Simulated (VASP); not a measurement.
All values below come from PBE GGA, VASP's PBE PAW potentials (set 64) (plane waves; VASP 6.6.1).

A VASP calculation is set up with these files.

**KPOINTS**
```
Automatic mesh
0
Gamma
7 7 4
0 0 0
```

INCAR:
```
! general
SYSTEM   =  HfS2
PREC     =  Accurate
ENCUT    =  500
LREAL    =  F
LASPH    =  T   ! aspherical one-centre terms

! electronic loop
EDIFF    =  1E-6   ! SCF stop (eV)
NELM     =  100   ! most electronic steps
ALGO     =  Normal
LMAXMIX  =  6

! smearing
ISMEAR   =  0   ! Gaussian
SIGMA    =  0.05   ! width (eV)

! functional
GGA      =  PE   ! PBE

! ions
IBRION   =  2   ! conjugate gradients
NSW      =  40
ISIF     =  3
EDIFFG   =  -0.02   ! ionic stop
PSTRESS  =  50

! output
LWAVE    =  F
LCHARG   =  F
```

File POSCAR:
```
HfS2
1
    1.7815515797    -3.0857374139     0.0000000000
    1.7815515797     3.0857374139    -0.0000000000
    0.0000000000    -0.0000000000     5.5761019900
Hf S
1 2
Direct
  1.0000000000   0.0000000000   0.0000000000
  0.3333330000   0.6666670000   0.2626264140
  0.6666670000   0.3333330000   0.7373735860
```

POTCAR, in this order: Hf_pv S (PBE.64 set). Program: vasp_std.

Output

File OSZICAR:
```
       N       E                     dE             d eps       ncg     rms          rms(c)
DAV:   1     0.905812302874E+02    0.90581E+02   -0.11051E+04   840   0.128E+03
DAV:   2    -0.191762817447E+02   -0.10976E+03   -0.10781E+03  1064   0.256E+02
DAV:   3    -0.243864051051E+02   -0.52101E+01   -0.51766E+01  1169   0.501E+01
DAV:   4    -0.244458127379E+02   -0.59408E-01   -0.59383E-01  1078   0.624E+00
DAV:   5    -0.244470258257E+02   -0.12131E-02   -0.12130E-02  1191   0.815E-01    0.523E+01
DAV:   6    -0.228719463088E+02    0.15751E+01   -0.53501E+00   980   0.117E+01    0.385E+01
DAV:   7    -0.228245427792E+02    0.47404E-01   -0.17017E+00  1155   0.832E+00    0.333E+00
DAV:   8    -0.227741258053E+02    0.50417E-01   -0.23073E-01  1001   0.321E+00    0.186E+00
DAV:   9    -0.227699535259E+02    0.41723E-02   -0.36453E-02  1176   0.118E+00    0.722E-01
DAV:  10    -0.227700617049E+02   -0.10818E-03   -0.27746E-03  1099   0.331E-01    0.313E-01
DAV:  11    -0.227701709534E+02   -0.10925E-03   -0.71178E-04  1127   0.167E-01    0.440E-01
DAV:  12    -0.227701031803E+02    0.67773E-04   -0.26564E-04  1036   0.936E-02    0.713E-02
DAV:  13    -0.227701041799E+02   -0.99961E-06   -0.13049E-05  1235   0.263E-02    0.551E-03
DAV:  14    -0.227701042709E+02   -0.91029E-07   -0.71733E-07   784   0.617E-03
   1 F= -.20856829E+02 E0= -.20856829E+02  d E =-.208568E+02
       N       E                     dE             d eps       ncg     rms          rms(c)
DAV:   1    -0.227725429409E+02   -0.24388E-02   -0.29794E-02   882   0.108E+00    0.110E-01
DAV:   2    -0.227725578277E+02   -0.14887E-04   -0.15528E-03  1176   0.249E-01    0.132E-01
DAV:   3    -0.227725399414E+02    0.17886E-04   -0.27365E-05  1078   0.402E-02    0.943E-02
DAV:   4    -0.227725206713E+02    0.19270E-04   -0.30013E-05  1108   0.393E-02    0.336E-02
DAV:   5    -0.227725182760E+02    0.23953E-05   -0.85196E-06  1245   0.213E-02    0.143E-02
DAV:   6    -0.227725177996E+02    0.47637E-06   -0.52836E-07   609   0.519E-03
   2 F= -.20857248E+02 E0= -.20857248E+02  d E =-.419155E-03
       N       E                     dE             d eps       ncg     rms          rms(c)
DAV:   1    -0.227743212434E+02   -0.18030E-02   -0.20876E-02   868   0.903E-01    0.921E-02
DAV:   2    -0.227743335444E+02   -0.12301E-04   -0.11055E-03  1162   0.210E-01    0.111E-01
DAV:   3    -0.227743210370E+02    0.12507E-04   -0.19137E-05  1071   0.336E-02    0.795E-02
DAV:   4    -0.227743076209E+02    0.13416E-04   -0.21132E-05  1115   0.330E-02    0.282E-02
DAV:   5    -0.227743059041E+02    0.17168E-05   -0.59093E-06  1141   0.178E-02    0.119E-02
DAV:   6    -0.227743055045E+02    0.39961E-06   -0.37321E-07   567   0.438E-03
   3 F= -.20857366E+02 E0= -.20857366E+02  d E =-.536891E-03
       N       E                     dE             d eps       ncg     rms          rms(c)
DAV:   1    -0.227841421067E+02   -0.98362E-02   -0.50464E-02   896   0.158E+00    0.486E-01
DAV:   2    -0.227831825064E+02    0.95960E-03   -0.26913E-03   910   0.376E-01    0.141E-01
DAV:   3    -0.227828637088E+02    0.31880E-03   -0.45645E-04   980   0.152E-01    0.736E-02
DAV:   4    -0.227828034869E+02    0.60222E-04   -0.14608E-04  1141   0.859E-02    0.821E-02
DAV:   5    -0.227827999207E+02    0.35662E-05   -0.53475E-06  1043   0.161E-02    0.420E-02
DAV:   6    -0.227827956857E+02    0.42351E-05   -0.62373E-06  1071   0.174E-02    0.693E-03
DAV:   7    -0.227827956467E+02    0.38965E-07   -0.30404E-07   602   0.433E-03
   4 F= -.20857491E+02 E0= -.20857491E+02  d E =-.125416E-03
       N       E                     dE             d eps       ncg     rms          rms(c)
DAV:   1    -0.227806774758E+02    0.21182E-02   -0.35846E-03   910   0.421E-01    0.129E-01
DAV:   2    -0.227806085468E+02    0.68929E-04   -0.19081E-04   924   0.100E-01    0.373E-02
DAV:   3    -0.227805864186E+02    0.22128E-04   -0.32446E-05   994   0.406E-02    0.198E-02
DAV:   4    -0.227805830817E+02    0.33369E-05   -0.10097E-05  1134   0.226E-02    0.220E-02
DAV:   5    -0.227805837690E+02   -0.68722E-06   -0.34681E-07   560   0.430E-03
   5 F= -.20857509E+02 E0= -.20857509E+02  d E =-.143289E-03
       N       E                     dE             d eps       ncg     rms          rms(c)
DAV:   1    -0.227821869461E+02   -0.16039E-02   -0.16879E-02   840   0.836E-01    0.102E-01
DAV:   2    -0.227820718127E+02    0.11513E-03   -0.89502E-04   952   0.213E-01    0.847E-02
DAV:   3    -0.227820500092E+02    0.21803E-04   -0.55234E-05  1190   0.481E-02    0.361E-02
DAV:   4    -0.227820403966E+02    0.96126E-05   -0.15397E-05  1043   0.229E-02    0.163E-02
DAV:   5    -0.227820383776E+02    0.20190E-05   -0.44345E-06  1025   0.138E-02    0.726E-03
DAV:   6    -0.227820379861E+02    0.39156E-06   -0.64678E-07   504   0.582E-03
   6 F= -.20857620E+02 E0= -.20857620E+02  d E =-.110729E-03
```

File OUTCAR:
```
------------------------ aborting loop because EDIFF is reached ----------------------------------------
  FORCE on cell =-STRESS in cart. coord.  units (eV):
  Direction    XX          YY          ZZ          XY          YZ          ZX
  --------------------------------------------------------------------------------------
  Total        1.8892903      1.8892896      1.9560979      0.0000000      0.0000000     -0.0000000
  in kB       49.0873106     49.0872926     50.8230975      0.0000000      0.0000000     -0.0000000
  external PRESSURE =      -0.3340997 kB  Pullay stress =      50.0000000 kB
  volume of cell :       61.67
      direct lattice vectors                 reciprocal lattice vectors
     1.785201169 -3.092058559 -0.000000000     0.280080480 -0.161704570  0.000000000
     1.785201169  3.092058559  0.000000000     0.280080480  0.161704570 -0.000000000
     0.000000000  0.000000000  5.585668688     0.000000000 -0.000000000  0.179029594
  FREE ENERGIE OF THE ION-ELECTRON SYSTEM (eV)
  ---------------------------------------------------
  free  energy   TOTEN  =       -22.7820379861 eV

  energy  without entropy=      -22.7820379861  energy(sigma->0) =      -22.78203799
  enthalpy is  TOTEN    =       -20.8576197558 eV   P V=        1.9244182302

 reached required accuracy - stopping structural energy minimisation
```
(Selected blocks of OUTCAR.)

### CONTCAR
```
HfS2
   1.00000000000000
     1.7852011685278253   -3.0920585588416709   -0.0000000000000000
     1.7852011685278253    3.0920585588416709    0.0000000000000000
     0.0000000000000000    0.0000000000000000    5.5856686883966242
  Hf              S
     1     2
Direct
     0.0000000000000000    0.0000000000000000    1.0000000000000000
     0.3333330000000032    0.6666669999999968    0.2609023744522126
     0.6666669999999968    0.3333330000000032    0.7390976255477875
```

Without a dispersion term in the relaxation, distances and binding between the weakly bound layers, chains or molecules are unreliable, and so is what depends on them.

The compound is HfS2 in the 1T layered structure. This run relaxes it under an external pressure of 5 GPa. Symmetry was kept, so distortions that lower it aren't found.
